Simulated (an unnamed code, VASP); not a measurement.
**Zn2CdSe2S: VASP beside the unnamed code**

One calculation is typed for both programs; each brings its own data sets. How far apart do they land? The cell is generated by rule, not measured, and may not be a known phase. The cell is taken from a series of runs on this material, whose earlier steps may have relaxed, scaled, displaced or heated it; both programs get it as it stands.

Main program and level: unnamed code; plane waves, with VASP 6.6.1 beside it; PBEsol.

The structure was built from a prototype and need not be the compound's stable phase.

## 1. The structure

Symmetry: Imm2, No. 44, orthorhombic system. The conventional cell has a = 3.997 Å, b = 4.029 Å, c = 17.164 Å, α = 90.00°, β = 90.00°, γ = 90.00°. Nearest to Cd lie 2 S at 2.52 Å and 2 Se at 2.61 Å. S has 2 Zn at 2.35 Å and 2 Cd at 2.52 Å nearest. Nearest to Se lie 4 Zn at 2.44 Å. Se has 2 Zn at 2.44 Å and 2 Cd at 2.61 Å nearest. Zn has 2 S at 2.35 Å and 2 Se at 2.44 Å nearest. Zn has 4 Se at 2.44 Å nearest. Farther neighbours and most contacts between anions are not listed.

## 2. VASP: relaxation of cell and atoms, PBEsol, pair 1

The relaxed volume is the usual yardstick between codes: in a stiff, nearly cubic crystal its relative difference is about their pressure difference at one cell divided by the bulk modulus.

Lines of VASP's logs that name or quote its potential files are left out.

Contents of INCAR:

```
SYSTEM = Zn2CdSe2S
PREC = Accurate
ENCUT = 500
EDIFF = 1E-07
NELM = 120
ISMEAR = 0
SIGMA = 0.02
LREAL = .FALSE.
ALGO = Normal
GGA = PS
NBANDS = 33
LORBIT = 11
LWAVE = .FALSE.
LCHARG = .FALSE.
ISIF = 3
IBRION = 2
NSW = 80
EDIFFG = -0.005
LASPH = .TRUE.
GGA_COMPAT = .FALSE.
NELMIN = 4
EFERMI = MIDGAP
KPAR = 2
```

Contents of POSCAR:

```
Zn2CdSe2S
1.0
    2.8492160000      2.8492160000      0.0000000000
   -2.8265600000      2.8265600000      0.0000000000
    2.8378880000      0.0113280000      8.5819120000
Cd S Se Zn
1 1 2 2
Direct
    0.6606055271      0.3393944729      0.6787889459
    0.0727871598      0.4272128402      0.8544256804
    0.4198498540      0.0801501460      0.1603002921
    0.7581503982      0.7418496018      0.4836992036
    0.0004693594      0.9995306406      0.9990612814
    0.3381377600      0.6618622400      0.3237244800
```

Contents of KPOINTS:

```
Automatic mesh
0
Gamma
6 6 6
0 0 0
```

The projector-augmented-wave data sets are Cd, S, Se and Zn (PBE family, release 64).

On the command line:

```sh
$ mpirun -np 2 vasp_std
```

Numbers of over 12 decimals in the logs are rounded to 6 here.

The program printed:

```text
[banner, memory and clock lines left out]
running    2 mpi-ranks, on    1 nodes
 distrk:  each k-point on    1 cores,    2 groups
 distr:  one band on    1 cores,    1 groups

 POSCAR found type information on POSCAR CdS SeZn
 POSCAR found :  4 types and       6 ions
|                                                                             |
|               ----> ADVICE to this user running VASP <----                  |
|                                                                             |
|     You enforced a specific xc type in the INCAR file but a different       |
|     [... a line on the potential file left out ...]
|     I HOPE YOU KNOW WHAT YOU ARE DOING!                                     |
|                                                                             |

 LDA part: xc-table for (Slater+PW92), standard interpolation
 POSCAR, INCAR and KPOINTS ok, starting setup
 FFT: planning ... GRIDC
 FFT: planning ... GRID_SOFT
 FFT: planning ... GRID
 WAVECAR not read
 entering main loop
       N       E                     dE             d eps       ncg     rms          rms(c)
DAV:   1     0.414153940408E+03    0.41415E+03   -0.24855E+04  3036   0.173E+03
DAV:   2     0.218895024923E+02   -0.39226E+03   -0.38239E+03  3102   0.401E+02
DAV:   3    -0.202849499186E+02   -0.42174E+02   -0.41868E+02  3515   0.131E+02
DAV:   4    -0.214649618745E+02   -0.11800E+01   -0.11772E+01  3615   0.212E+01
DAV:   5    -0.214783887872E+02   -0.13427E-01   -0.13422E-01  3578   0.236E+00    0.104E+01
DAV:   6    -0.203615300316E+02    0.11169E+01   -0.26362E+00  3927   0.361E+01    0.781E+00
DAV:   7    -0.203853956265E+02   -0.23866E-01   -0.22896E+00  3565   0.882E+00    0.367E+00
DAV:   8    -0.203580836299E+02    0.27312E-01   -0.17610E-01  3805   0.423E+00    0.749E-01
DAV:   9    -0.203576110953E+02    0.47253E-03   -0.22017E-02  3623   0.148E+00    0.200E-01
DAV:  10    -0.203575924048E+02    0.18691E-04   -0.15534E-03  3700   0.325E-01    0.124E-01
DAV:  11    -0.203577110558E+02   -0.11865E-03   -0.34903E-04  3482   0.161E-01    0.582E-02
DAV:  12    -0.203577390216E+02   -0.27966E-04   -0.47568E-05  3625   0.149E-01    0.148E-02
DAV:  13    -0.203577424462E+02   -0.34247E-05   -0.14620E-05  3608   0.596E-02    0.466E-03
DAV:  14    -0.203577427691E+02   -0.32289E-06   -0.28838E-06  3892   0.137E-02    0.198E-03
DAV:  15    -0.203577430933E+02   -0.32421E-06   -0.87598E-07  3206   0.881E-03    0.131E-03
DAV:  16    -0.203577431087E+02   -0.15359E-07   -0.78776E-08  2478   0.456E-03
   1 F= -.20357743E+02 E0= -.20357743E+02  d E =-.203577E+02
[...]
2 F= -.20358451E+02 E0= -.20358451E+02  d E =-.707548E-03
[...]
3 F= -.20358536E+02 E0= -.20358536E+02  d E =-.792594E-03
[...]
4 F= -.20358535E+02 E0= -.20358535E+02  d E =-.792094E-03
[...]
5 F= -.20358565E+02 E0= -.20358565E+02  d E =-.298035E-04
 trial-energy change:   -0.000030  1 .order   -0.000029   -0.000033   -0.000025
 step:   2.1407(harm=  3.7782)  dis= 0.00142  next Energy=   -20.358582 (dE=-0.471E-04)
 bond charge predicted
       N       E                     dE             d eps       ncg     rms          rms(c)
DAV:   1    -0.203586226690E+02   -0.57705E-04   -0.60068E-03  3046   0.449E-01    0.506E-02
DAV:   2    -0.203586045070E+02    0.18162E-04   -0.13189E-04  3843   0.120E-01    0.280E-02
DAV:   3    -0.203585926701E+02    0.11837E-04   -0.85745E-06  3631   0.356E-02    0.123E-02
DAV:   4    -0.203585905858E+02    0.20843E-05   -0.40861E-06  3497   0.181E-02    0.251E-03
DAV:   5    -0.203585906530E+02   -0.67204E-07   -0.99569E-07  3236   0.948E-03
   6 F= -.20358591E+02 E0= -.20358591E+02  d E =-.554508E-04
 curvature:  -1.23 expect dE=-0.138E-04 dE for cont linesearch -0.821E-05
 trial: gam=-0.14536 g(F)=  0.287E-05 g(S)=  0.839E-05 ort = 0.151E-04 (trialstep = 0.119E+01)
 search vector abs. value=  0.759E-05
 reached required accuracy - stopping structural energy minimisation
```

OUTCAR, selected parts (step 2):

```text
ion  position               nearest neighbor table
   1  0.661  0.339  0.679-   2 2.52   2 2.52   4 2.61   4 2.61
   2  0.073  0.427  0.854-   5 2.35   5 2.35   1 2.52   1 2.52
   3  0.420  0.080  0.160-   6 2.44   6 2.44   5 2.44   5 2.44
   4  0.758  0.742  0.484-   6 2.44   6 2.44   1 2.61   1 2.61
   5  0.000  1.000  0.999-   2 2.35   2 2.35   3 2.44   3 2.44
   6  0.338  0.662  0.324-   4 2.44   4 2.44   3 2.44   3 2.44

  LATTYP: Found a body centered orthorhombic cell.
 ALAT       =     3.9973594869
 B/A-ratio  =     1.0080153968
 C/A-ratio  =     4.2937904525

 Subroutine GETGRP returns: Found  4 space group operations
 (whereof  4 operations were pure point group operations)

The static configuration has the point symmetry C_2v.

 Found     46 irreducible k-points:

   k-points           NKPTS =     46   k-points in BZ     NKDIM =     46   number of bands    NBANDS=     33

   dimension x,y,z NGX =    30 NGY =   30 NGZ =   70
   dimension x,y,z NGXF=    60 NGYF=   60 NGZF=  140

   ENCUT  =  500.0 eV  36.75 Ry    6.06 a.u.   7.35  7.29 16.48*2*pi/ulx,y,z

   NELECT =      54.0000    total number of electrons

 k-points in reciprocal lattice and weights: Automatic mesh
   0.00000000  0.00000000  0.00000000       0.005
   0.16666667  0.00000000  0.00000000       0.019
   0.33333333  0.00000000  0.00000000       0.019
   0.50000000  0.00000000  0.00000000       0.009
   0.00000000  0.16666667  0.00000000       0.019
   0.16666667  0.16666667  0.00000000       0.019
   0.33333333  0.16666667  0.00000000       0.037
   0.50000000  0.16666667  0.00000000       0.037
  -0.33333333  0.16666667  0.00000000       0.037
[...]
0.00000000  0.33333333  0.33333333       0.009
   0.00000000  0.00000000  0.50000000       0.005

 average (electrostatic) potential at core
       1 -39.2024       2 -89.4040       3 -55.7884       4 -55.7327       5 -36.8328
       6 -36.8029

 E-fermi :   2.1116

 k-point     1 :       0.0000    0.0000    0.0000
  band No.  band energies     occupation
    ...
     23      -0.0960      2.00000
     24       0.0969      2.00000
     25       1.4071      2.00000
     26       1.5085      2.00000
     27       1.6272      2.00000
     28       2.5959      0.00000
     29       4.8960      0.00000
     30       5.0862      0.00000
     31       5.2377      0.00000
     32       5.7701      0.00000
    ...

 k-point     2 :       0.1667    0.0000    0.0000
  band No.  band energies     occupation
    ...
     23      -0.2617      2.00000
     24       0.1172      2.00000
     25       0.2547      2.00000
     26       1.1144      2.00000
     27       1.5459      2.00000
     28       3.7304      0.00000
     29       5.0774      0.00000
     30       5.5441      0.00000
     31       6.1259      0.00000
     32       6.3549      0.00000
    ...

 k-point     3 :       0.3333    0.0000    0.0000
  band No.  band energies     occupation
    ...
     23      -0.1526      2.00000
     24       0.1750      2.00000
     25       0.3711      2.00000
     26       0.5707      2.00000
     27       1.3373      2.00000
     28       4.5243      0.00000
     29       4.8722      0.00000
     30       5.4043      0.00000
     31       7.0509      0.00000
     32       7.2772      0.00000
    ...

  Total       -0.0028419     -0.0028419      0.0277639     -0.0113319      0.0000000      0.0000000
  in kB       -0.0327747     -0.0327747      0.3201958     -0.1306879      0.0000000      0.0000000
  external PRESSURE =       0.0848822 kB  Pullay stress =       0.0000000 kB

  energy-cutoff  :      500.00
  volume of cell :      138.92
      direct lattice vectors                 reciprocal lattice vectors
     2.852976176  2.852976176 -0.000000000     0.175255582  0.175255582 -0.058111829
    -2.829713833  2.829713833  0.000000000    -0.176696313  0.176696313  0.058111829
     2.841345004  0.011631171  8.604100276     0.000000000  0.000000000  0.116223657

 POSITION                                       TOTAL-FORCE (eV/Angst)
 -----------------------------------------------------------------------------------
      2.85298      2.85298      5.83917         0.000000     -0.000000     -0.000903
      1.42649      1.42649      7.35408        -0.000000     -0.000000      0.002697
      1.42649      1.42649      1.37986        -0.000000     -0.000000      0.001794
      1.43812      4.26783      4.16099         0.000000      0.000000     -0.002984
      0.01163      2.84135      8.59630        -0.000000     -0.000000      0.004117
      0.01163      2.84135      2.78395         0.000000      0.000000     -0.004722
 -----------------------------------------------------------------------------------
    total drift:                               -0.000313     -0.000059     -0.001631

  FREE ENERGIE OF THE ION-ELECTRON SYSTEM (eV)
  ---------------------------------------------------
  free  energy   TOTEN  =       -20.3585906530 eV

  energy  without entropy=      -20.3585906530  energy(sigma->0) =      -20.35859065

 reached required accuracy - stopping structural energy minimisation

 total charge
# of ion       s       p       d       tot
------------------------------------------
    1        0.446   0.337   9.553  10.336
    2        1.315   2.384   0.000   3.699
    3        1.438   2.418   0.031   3.886
    4        1.440   2.409   0.028   3.877
    5        0.528   0.457   9.791  10.777
    6        0.539   0.458   9.786  10.783
--------------------------------------------------
tot          5.707   8.463  29.190  43.359

[... 3 further parts left out ...]
```

The run keeps the 4 symmetry operations of its start, so it cannot find a distortion of lower symmetry.

(Part 1 of 2 ends here.)

[Lines on the potential files, build, host, timing and source positions are cut from VASP's logs without a mark.]

[Logs are printed without paths, hosts, clocks, repeated set-up lines and the standing remarks that a program may print on its own settings, such as how far it seeks lower states.]

[Hosts, paths, dates, database ids (printed as entryN), source tags and the programs' standing remarks are cut or masked in the printed files.]

[VASP runs that did not converge can be left out without a line of their own.]
